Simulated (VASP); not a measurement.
Computed with PBE GGA, VASP's PBE PAW potentials (set 64) (plane waves; VASP 6.6.1).

VASP input:

**KPOINTS**
```
kpoints
0
Gamma
  1 1 1
0 0 0
```

INCAR:
```
ALGO = Fast
EDIFF = 1E-6
ENCUT = 400
GGA = PE
ISMEAR = 0
ISPIN = 2
ISYM = 0
LASPH = .True.
LCHARG = .False.
LHYPERFINE = .True.
LORBIT = 11
LREAL = Auto
LWAVE = .True.
MAGMOM = 63*0.0476
NELM = 100
NELMIN = 4
NUPDOWN = 3
PREC = Normal
SIGMA = 0.05
SYSTEM = BC31Si31
```

**POSCAR**
```
BC31Si31
1
    8.7583314357     0.0000000000     0.0000000000
    0.0000000000     8.7583314357     0.0000000000
    0.0000000000     0.0000000000     8.7583314357
Si C B
31 31 1
Direct
  0.5013112018   0.0025848278   0.0021134407
  0.7505040913   0.2507568722   0.9999610252
  0.7505592465   0.0004908682   0.2504758884
  0.0013476714   0.0005750726   0.9999956828
  0.2525206046   0.2503208967   0.0015477295
  0.5004916224   0.5002640473   0.9995485857
  0.7522482310   0.7513929426   0.9986612672
  0.2526540045   0.0021702232   0.2495738184
  0.7546702589   0.5014796289   0.2412424208
  0.5005985469   0.0001748384   0.4997120460
  0.7549186588   0.2416797235   0.5006333238
  0.7523470013   0.9991011160   0.7508663444
  0.0025307129   0.5009324649   0.9983215091
  0.2510483073   0.7510076962   0.9999709540
  0.0021166169   0.2499925499   0.2496129692
  0.2507010468   0.5005063485   0.2504282765
  0.5005914340   0.7509083645   0.2502640336
  0.0027888176   0.9987699236   0.5002761318
  0.2507181081   0.2509116517   0.4999526339
  0.4919755645   0.5025531704   0.5015340253
  0.7497663264   0.7496662875   0.4992167339
  0.2510599351   0.0004955354   0.7503733571
  0.5007171953   0.2507906063   0.7503271945
  0.7497285414   0.4997022232   0.7490893235
  0.0013306861   0.7507126886   0.2491729171
  0.0006054858   0.4997418982   0.4992546936
  0.2490971340   0.7520429191   0.5005675426
  0.0012895922   0.2495636423   0.7499533809
  0.2490929297   0.5014341323   0.7512674639
  0.4996788287   0.7505281206   0.7498902514
  0.0005750375   0.7503409091   0.7497917852
  0.6388526396   0.1151740842   0.1147900327
  0.8786242764   0.3751944597   0.1213918419
  0.8789280600   0.1214903137   0.3749411719
  0.1261110235   0.1251133659   0.1245510193
  0.3646078462   0.3884802785   0.1142145556
  0.6249037305   0.6274346214   0.1223112673
  0.8765659826   0.8743039922   0.1245079296
  0.3649957381   0.1149651856   0.3876955155
  0.8749928253   0.6245590692   0.3742070937
  0.6249728357   0.1225562489   0.6271785226
  0.8751316870   0.3747353664   0.6241747652
  0.8766652050   0.1249412831   0.8738179958
  0.1247245387   0.6263543215   0.1244171286
  0.3754397131   0.8760096472   0.1247170840
  0.1254777947   0.3755808188   0.3750710069
  0.3709216707   0.6288555008   0.3751235082
  0.6258223299   0.8750770242   0.3752218344
  0.1249215267   0.1248725661   0.6259089927
  0.3710496740   0.3754858913   0.6283995821
  0.6248209976   0.6253539135   0.6248355639
  0.8754154918   0.8744308312   0.6244417908
  0.3754437827   0.1251877951   0.8756680387
  0.6257760415   0.3757170527   0.8746152351
  0.8752666358   0.6249357195   0.8740295164
  0.1248209258   0.8748406048   0.3744168833
  0.1242715903   0.6255330536   0.6248838819
  0.3749118879   0.8746505352   0.6260975601
  0.1246120754   0.3750302271   0.8742488419
  0.3747971520   0.6267719151   0.8739912951
  0.6252017218   0.8746989933   0.8743337731
  0.1253062727   0.8753843181   0.8749053607
  0.6254258872   0.3770858126   0.3772976610
```

POTCAR, in this order: Si C B (PBE.64 set). Program: vasp_gam. Read from the step before: WAVECAR.

The resulting files:

OSZICAR:
```
       N       E                     dE             d eps       ncg     rms          rms(c)
DAV:   1    -0.462375923264E+03   -0.46238E+03   -0.27965E-05   832   0.161E-02    0.593E-03
RMM:   2    -0.462375921799E+03    0.14645E-05   -0.82747E-06   648   0.699E-03    0.277E-03
RMM:   3    -0.462375921851E+03   -0.51223E-07   -0.36787E-06   566   0.365E-03    0.203E-03
RMM:   4    -0.462375921865E+03   -0.14719E-07   -0.58799E-07   443   0.175E-03
   1 F= -.46237592E+03 E0= -.46237148E+03  d E =-.889317E-02  mag=     3.0000
```

File OUTCAR:
```
------------------------ aborting loop because EDIFF is reached ----------------------------------------
  FORCE on cell =-STRESS in cart. coord.  units (eV):
  Direction    XX          YY          ZZ          XY          YZ          ZX
  --------------------------------------------------------------------------------------
  Total        5.2240640      1.8917639      1.2286105     -4.3608538     -0.3221991     -3.4829503
  in kB       12.4581898      4.5114213      2.9299532    -10.3996323     -0.7683706     -8.3060346
  external PRESSURE =       6.6331881 kB  Pullay stress =       0.0000000 kB
  volume of cell :      671.84
      direct lattice vectors                 reciprocal lattice vectors
     8.758331436  0.000000000  0.000000000     0.114176999  0.000000000  0.000000000
     0.000000000  8.758331436  0.000000000     0.000000000  0.114176999  0.000000000
     0.000000000  0.000000000  8.758331436     0.000000000  0.000000000  0.114176999
 POSITION                                       TOTAL-FORCE (eV/Angst)
 -----------------------------------------------------------------------------------
      4.39065      0.02264      0.01851         0.007747      0.003591      0.000478
      6.57316      2.19621      8.75799        -0.006693      0.008763      0.004727
      6.57365      0.00430      2.19375         0.001368      0.005753     -0.005439
      0.01180      0.00504      8.75829        -0.004650      0.013540      0.010596
      2.21166      2.19239      0.01356         0.007659      0.002124     -0.002926
      4.38347      4.38148      8.75438        -0.001103     -0.011554      0.004268
      6.58844      6.58095      8.74661         0.003632      0.007227     -0.008298
      2.21283      0.01901      2.18585         0.002479      0.001777      0.002249
      6.60965      4.39212      2.11288        -0.007924     -0.004749     -0.006082
      4.38441      0.00153      4.37664         0.007159     -0.004827     -0.004399
      6.61183      2.11671      4.38471        -0.015065      0.002365     -0.007361
      6.58930      8.75046      6.57634         0.003834     -0.000955     -0.001704
      0.02216      4.38733      8.74363         0.003862      0.001744     -0.007337
      2.19876      6.57757      8.75808         0.001735     -0.014912      0.000848
      0.01854      2.18952      2.18619         0.005663      0.010238     -0.004660
      2.19572      4.38360      2.19333        -0.009344     -0.000849      0.006967
      4.38435      6.57670      2.19190         0.010043      0.005114      0.004390
      0.02443      8.74756      4.38158        -0.006248     -0.003959     -0.000786
      2.19587      2.19757      4.37875        -0.002931      0.003194     -0.004550
      4.30889      4.40153      4.39260        -0.018985      0.000536     -0.007189
      6.56670      6.56583      4.37231        -0.005599     -0.009746      0.000927
      2.19887      0.00434      6.57202         0.015483      0.008407     -0.001976
      4.38545      2.19651      6.57161         0.008276      0.007386      0.003218
      6.56637      4.37656      6.56077        -0.004246     -0.007552     -0.013863
      0.01165      6.57499      2.18234        -0.004463     -0.008555     -0.004891
      0.00530      4.37691      4.37264        -0.004959     -0.005946     -0.006609
      2.18168      6.58664      4.38414         0.005768     -0.004277     -0.000751
      0.01129      2.18576      6.56834        -0.009998      0.013632      0.003080
      2.18164      4.39173      6.57985        -0.003304     -0.002333      0.001399
      4.37635      6.57337      6.56779         0.003546     -0.007048     -0.008339
      0.00504      6.57173      6.56692        -0.007620     -0.005839     -0.001839
      5.59528      1.00873      1.00537        -0.007106      0.007099      0.006119
      7.69528      3.28608      1.06319         0.004977     -0.004072      0.000482
      7.69794      1.06405      3.28386         0.007217     -0.013889     -0.001021
      1.10452      1.09578      1.09086         0.004141     -0.002852      0.009506
      3.19336      3.40244      1.00033         0.026680      0.002207     -0.001699
      5.47311      5.49528      1.07124         0.003591      0.006164      0.000835
      7.67726      7.65744      1.09048         0.000217      0.002058      0.004484
      3.19675      1.00690      3.39557        -0.005926     -0.005914      0.006512
      7.66348      5.47010      3.27743         0.004723      0.006259     -0.003605
      5.47372      1.07339      5.49304         0.003727     -0.003232      0.005271
      7.66469      3.28206      5.46673         0.005838     -0.010865      0.002013
      7.67812      1.09428      7.65319        -0.004260      0.001192     -0.002553
      1.09238      5.48582      1.08969         0.002172      0.012871      0.002265
      3.28823      7.67238      1.09231         0.002830      0.002468      0.006019
      1.09898      3.28946      3.28500         0.001941      0.000565      0.004976
      3.24865      5.50772      3.28546        -0.001668      0.007105      0.001963
      5.48116      7.66421      3.28632        -0.006989      0.003966     -0.000427
      1.09410      1.09368      5.48192        -0.003974     -0.002003      0.002807
      3.24978      3.28863      5.50373         0.001994     -0.001909     -0.004061
      5.47239      5.47706      5.47252        -0.004160      0.007045      0.000776
      7.66718      7.65856      5.46907        -0.002761     -0.001636      0.003453
      3.28826      1.09644      7.66939        -0.001081      0.001656     -0.003758
      5.48075      3.29065      7.66017         0.000280     -0.002975      0.001984
      7.66588      5.47339      7.65504        -0.000390     -0.000700     -0.003990
      1.09322      7.66214      3.27927        -0.008620     -0.005283      0.000088
      1.08841      5.47863      5.47294         0.000349     -0.000283      0.003533
      3.28360      7.66048      5.48357        -0.004402     -0.002372      0.011705
      1.09139      3.28464      7.65696        -0.001504     -0.006796     -0.000329
      3.28260      5.48948      7.65471         0.008291      0.003100      0.004927
      5.47572      7.66090      7.65770        -0.008329      0.003093      0.003485
      1.09747      7.66691      7.66271         0.004540      0.006458      0.004126
      5.47769      3.30264      3.30450         0.002538     -0.010821     -0.010039
 -----------------------------------------------------------------------------------
    total drift:                                0.009905     -0.004197     -0.034709
  FREE ENERGIE OF THE ION-ELECTRON SYSTEM (eV)
  ---------------------------------------------------
  free  energy   TOTEN  =      -462.3759218653 eV

  energy  without entropy=     -462.3670286937  energy(sigma->0) =     -462.37147528

 total charge

# of ion       s       p       d       tot
------------------------------------------
    1        0.700   0.969   0.000   1.669
    2        0.700   0.974   0.000   1.674
    3        0.700   0.974   0.000   1.674
    4        0.700   0.965   0.000   1.664
    5        0.700   0.970   0.000   1.670
    6        0.700   0.974   0.000   1.675
    7        0.702   0.967   0.000   1.668
    8        0.700   0.969   0.000   1.669
    9        0.714   0.985   0.000   1.699
   10        0.700   0.975   0.000   1.675
   11        0.714   0.987   0.000   1.701
   12        0.702   0.967   0.000   1.668
   13        0.701   0.972   0.000   1.673
   14        0.700   0.965   0.000   1.665
   15        0.699   0.960   0.000   1.658
   16        0.700   0.975   0.000   1.675
   17        0.699   0.960   0.000   1.659
   18        0.701   0.973   0.000   1.674
   19        0.700   0.974   0.000   1.675
   20        0.714   0.995   0.000   1.709
   21        0.700   0.964   0.000   1.664
...
```
(Selected blocks of OUTCAR.)

At this cut-off the stress carries a Pulay error, which pulls relaxed volumes low.  The supercell is sampled at Γ alone, which is coarse: total energies, pressure and levels can be off, energies of defects by several tenths of an eV.

The cell is a supercell with a defect, built from SiC (zinc blende): B_C-vac_Si.
